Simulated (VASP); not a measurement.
# Sr3Li (Fm-3m) in VASP: a series of runs, part 2 of 2

VASP 6.6.1. The steps go on from the part before.

### Step 3. Relaxation of cell and atoms, PBEsol

This run uses another cell than the first one, of 28.87 Å³/atom.

INCAR

```
SYSTEM = Sr3Li
PREC = Accurate ; ENCUT = 750
EDIFF = 1E-7 ; ISMEAR = 0
SIGMA = 0.1 ; LREAL = .FALSE.
LASPH = .TRUE. ; NELM = 120
ALGO = Normal ; ISIF = 3
LWAVE = .FALSE. ; LCHARG = .FALSE.
GGA = PS ; IBRION = 2
NSW = 60 ; EDIFFG = -0.01
GGA_COMPAT = .FALSE. ; NELMIN = 4
```

KPOINTS

```
Automatic mesh
0
G
  6 6 6
  0 0 0
```

POSCAR

```
Sr3Li
1.0
    0.0000000000      3.8650000000      3.8650000000
    3.8650000000      0.0000000000      3.8650000000
    3.8650000000      3.8650000000      0.0000000000
Li Sr
1 3
Direct
    0.0000000000      0.0000000000      0.0000000000
    0.5000000000      0.5000000000      0.5000000000
    0.2500000000      0.2500000000      0.2500000000
    0.7500000000      0.7500000000      0.7500000000
```

Potentials or basis: VASP PAW PBE potentials, release 64 (Li_sv, Sr_sv).

Run with:

```sh
> cat potpaw_PBE.64/Li_sv/POTCAR potpaw_PBE.64/Sr_sv/POTCAR > POTCAR
> mpirun -np 1 vasp_std > vasp.out
```

OUTCAR:

```text
SYSTEM = Sr3Li
   PREC = Accurate
   ENCUT = 750
   EDIFF = 1E-7
   ISMEAR = 0
   LREAL = .FALSE.
   LASPH = .TRUE.
   NELM = 120
   ISIF = 3
   GGA = PS
   IBRION = 2
   NSW = 60
   EDIFFG = -0.01
   NELMIN = 4

 ion  position               nearest neighbor table
   1  0.000  0.000  0.000-   4 3.35   4 3.35   4 3.35   3 3.35   4 3.35   3 3.35   3 3.35   3 3.35
                             2 3.87   2 3.87   2 3.87   2 3.87   2 3.87   2 3.87
   2  0.500  0.500  0.500-   3 3.35   3 3.35   3 3.35   3 3.35   4 3.35   4 3.35   4 3.35   4 3.35
                             1 3.87   1 3.87   1 3.87   1 3.87   1 3.87   1 3.87
   3  0.250  0.250  0.250-   1 3.35   1 3.35   1 3.35   1 3.35   2 3.35   2 3.35   2 3.35   2 3.35
                             4 3.87   4 3.87   4 3.87   4 3.87   4 3.87   4 3.87
   4  0.750  0.750  0.750-   2 3.35   2 3.35   2 3.35   1 3.35   2 3.35   1 3.35   1 3.35   1 3.35
                             3 3.87   3 3.87   3 3.87   3 3.87   3 3.87   3 3.87

  LATTYP: Found a face centered cubic cell.
 ALAT       =     7.7300000000

  Lattice vectors:

 A1 = (   0.0000000000,   3.8650000000,   3.8650000000)
 A2 = (   3.8650000000,   0.0000000000,   3.8650000000)
 A3 = (   3.8650000000,   3.8650000000,   0.0000000000)

Analysis of symmetry for initial positions (statically):
=====================================================================
 Subroutine PRICEL returns:
 Original cell was already a primitive cell.

 Routine SETGRP: Setting up the symmetry group for a
 face centered cubic supercell.

 Subroutine GETGRP returns: Found 48 space group operations
 (whereof 48 operations were pure point group operations)
 out of a pool of 48 trial point group operations.

The static configuration has the point symmetry O_h .

Analysis of symmetry for dynamics (positions and initial velocities):
=====================================================================
 Subroutine PRICEL returns:
 Original cell was already a primitive cell.

 Routine SETGRP: Setting up the symmetry group for a
 face centered cubic supercell.

 Subroutine GETGRP returns: Found 48 space group operations
 (whereof 48 operations were pure point group operations)
 out of a pool of 48 trial point group operations.

The dynamic configuration has the point symmetry O_h .

 Subroutine INISYM returns: Found 48 space group operations
[... 99 lines left out ...]
   ISYM   =      2    0-nonsym 1-usesym 2-fastsym
   POTIM  = 0.5000    time-step for ionic-motion
   TEBEG  =    0.0;   TEEND  =   0.0 temperature during run
   PSTRESS=    0.0 pullay stress
   NELECT =      33.0000    total number of electrons
   NUPDOWN=      -1.0000    fix difference up-down
   EMIN   =  10.00;   EMAX   =-10.00  energy-range for DOS
   EFERMI =   0.00;   METHOD = LEGACY
   ISMEAR =     0;   SIGMA  =   0.10  broadening in eV -4-tet -1-fermi 0-gaus
   EFERMI_NEDOS =   21; number of points for ismear=-14 and -15
   IALGO  =     38    algorithm
   IMIX   =      4    mixing-type and parameters
     AMIX     =   0.40;   BMIX     =  1.00
     AMIX_MAG =   1.60;   BMIX_MAG =  1.00
  volume/ion in A,a.u.               =      28.87       194.81
  Fermi-wavevector in a.u.,A,eV,Ry     =   1.078334  2.037756 15.820913  1.162804
  Thomas-Fermi vector in A             =   2.214270
   LORBIT       =      0    0 simple, 1 ext, 2 COOP (PROOUT), +10 PAW based schemes
   GGA     = PS    functional components
   LHFCALC =     F    Hartree Fock is set to
   AEXX    =    0.0000 exact exchange contribution
   IVDW    =     0    specifies the selected vdW correction
   LEPSILON=     F    determine dielectric tensor
   LRPA    =     F    only Hartree local field effects (RPA)
 conjugate gradient relaxation of ions
 non-spin polarized calculation
 Gauss-broadening in eV      SIGMA  =   0.10
  energy-cutoff  :      750.00
  volume of cell :      115.47
 maximum number of plane-waves:      5410
 NGX is ok and might be reduce to    50
   NGX = 25   NGY = 25   NGZ = 25

--------------------------------------- Ionic step        1  -------------------------------------------

 number of electron      32.9999998 magnetization

 Free energy of the ion-electron system (eV)
  ---------------------------------------------------
  ext. energy  EPLUGINS =         0.00000000
  ---------------------------------------------------
  free energy    TOTEN  =        -5.53872394 eV

  energy without entropy =       -5.50316535  energy(sigma->0) =       -5.52094465

 E-fermi :   3.0965     XC(G=0):  -8.9748

 val. band max:        3.0892269561   @ k =   0.1667   0.0000   0.0000
 cond. band min:       3.1318311119   @ k =   0.3333   0.1667   0.0000
 fundamental gap:      0.0426041558
 Fermi energy:         3.0964898241

 k-point     1 :       0.0000    0.0000    0.0000
  band No.  band energies     occupation
      1     -41.9932      2.00000
      2     -32.7647      2.00000
      3     -32.4063      2.00000
      4     -32.4011      2.00000
      5     -15.0523      2.00000
      6     -15.0523      2.00000
[... 546 lines left out ...]
--------------------------------------- Ionic step        6  -------------------------------------------

 number of electron      32.9999995 magnetization

 Free energy of the ion-electron system (eV)
  ---------------------------------------------------
  ext. energy  EPLUGINS =         0.00000000
  ---------------------------------------------------
  free energy    TOTEN  =        -7.09770153 eV

  energy without entropy =       -7.07333453  energy(sigma->0) =       -7.08551803

 E-fermi :   1.4211     XC(G=0):  -7.4339

 val. band max:        1.4140082644   @ k =  -0.1667   0.1667   0.0000
 cond. band min:       1.4508016555   @ k =   0.5000   0.0000   0.0000
 fundamental gap:      0.0367933911
 Fermi energy:         1.4210550119

 k-point     1 :       0.0000    0.0000    0.0000
  band No.  band energies     occupation
      1     -44.8131      2.00000
      2     -35.0773      2.00000
      3     -35.0177      2.00000
      4     -35.0151      2.00000
      5     -17.1551      2.00000
      6     -17.1551      2.00000
[... 388 lines left out ...]
  FREE ENERGIE OF THE ION-ELECTRON SYSTEM (eV)
  ---------------------------------------------------
  free  energy   TOTEN  =        -7.0977015266 eV

  energy  without entropy=       -7.0733345332  energy(sigma->0) =       -7.08551803

 reached required accuracy - stopping structural energy minimisation
```

OSZICAR:

```text
N       E                     dE             d eps       ncg     rms          rms(c)
DAV:   1     0.256045718950E+03    0.25605E+03   -0.18255E+04   640   0.194E+03
DAV:   2     0.137842339590E+02   -0.24226E+03   -0.23808E+03   816   0.382E+02
DAV:   3    -0.465868473437E+01   -0.18443E+02   -0.18001E+02  1092   0.806E+01
[... 73 lines left out ...]
DAV:   3    -0.709766604206E+01    0.24254E-03   -0.57995E-04  1096   0.135E-01    0.783E-02
DAV:   4    -0.709768991666E+01   -0.23875E-04   -0.58788E-05   856   0.287E-02    0.384E-02
DAV:   5    -0.709769689666E+01   -0.69800E-05   -0.10499E-04  1008   0.476E-02    0.987E-03
DAV:   6    -0.709769867706E+01   -0.17804E-05   -0.51394E-06   828   0.100E-02    0.879E-03
DAV:   7    -0.709770149065E+01   -0.28136E-05   -0.18298E-06  1064   0.905E-03    0.146E-03
DAV:   8    -0.709770152665E+01   -0.36003E-07   -0.48022E-08   372   0.146E-03
   6 F= -.70977015E+01 E0= -.70855180E+01  d E =-.562206E-04
```

CONTCAR:

```text
Sr3Li
   1.00000000000000
    -0.0000000000000000    4.4989308087037490    4.4989308087037481
     4.4989308087037481   -0.0000000000000000    4.4989308087037481
     4.4989308087037481    4.4989308087037490   -0.0000000000000000
  Li              Sr
     1     3
Direct
     0.0000000000000000    0.0000000000000000    0.0000000000000000
     0.5000000000000000    0.5000000000000000    0.5000000000000000
     0.2500000000000000    0.2500000000000000    0.2500000000000000
     0.7500000000000000    0.7500000000000000    0.7500000000000000

  0.00000000E+00  0.00000000E+00  0.00000000E+00
  0.00000000E+00  0.00000000E+00  0.00000000E+00
  0.00000000E+00  0.00000000E+00  0.00000000E+00
  0.00000000E+00  0.00000000E+00  0.00000000E+00
```

Run time: 8.3 min. Hardware: 1 thread of Intel Xeon Platinum 8259CL at 2.50GHz (Skylake/Cascade Lake), shared host; peak memory 0.39 GiB.

Results:

```yaml
Free_energy: -7.0977 eV
Relaxed_volume: 45.53 Å³/atom
Relaxed_cell: a = 6.362 Å, b = 6.362 Å, c = 6.362 Å, α = 60.00°, β = 60.00°, γ = 60.00°
Space_group_after_relaxing_to_0.1_Å: Fm-3m (No. 225)
Energy_gained_by_relaxing: 389.7 meV/atom
Ionic_steps: 6
Pressure_after_relaxing: 0.0 GPa
Band_gap_on_the_k_mesh: zero (an odd number of electrons rules out a gap without spin polarisation)
```

The path:
```
step  energy change (eV)  largest force (eV/Å)  pressure (GPa)  volume (Å³)
   1              0.0000                0.0000            9.92       115.47
   2             -1.2568                0.0000            3.26       147.99
   3             -1.5498                0.0000            0.46       175.19
   4             -1.5588                0.0000            0.06       180.94
   5             -1.5589                0.0000           -0.04       182.46
   6             -1.5590                0.0000           -0.02       182.12
```

Final structure:
```xyz
4
Lattice="0.0000 4.4989 4.4989 4.4989 0.0000 4.4989 4.4989 4.4989 0.0000" Properties=species:S:1:pos:R:3 pbc="T T T"
Li    0.0000    0.0000    0.0000
Sr    4.4989    4.4989    4.4989
Sr    2.2495    2.2495    2.2495
Sr    6.7484    6.7484    6.7484
```

Caveat: the volume moved by over 15 % at a fixed basis, so the end points are rough; the PAW data sets were made with another functional, which shifts forces and pressure a little.
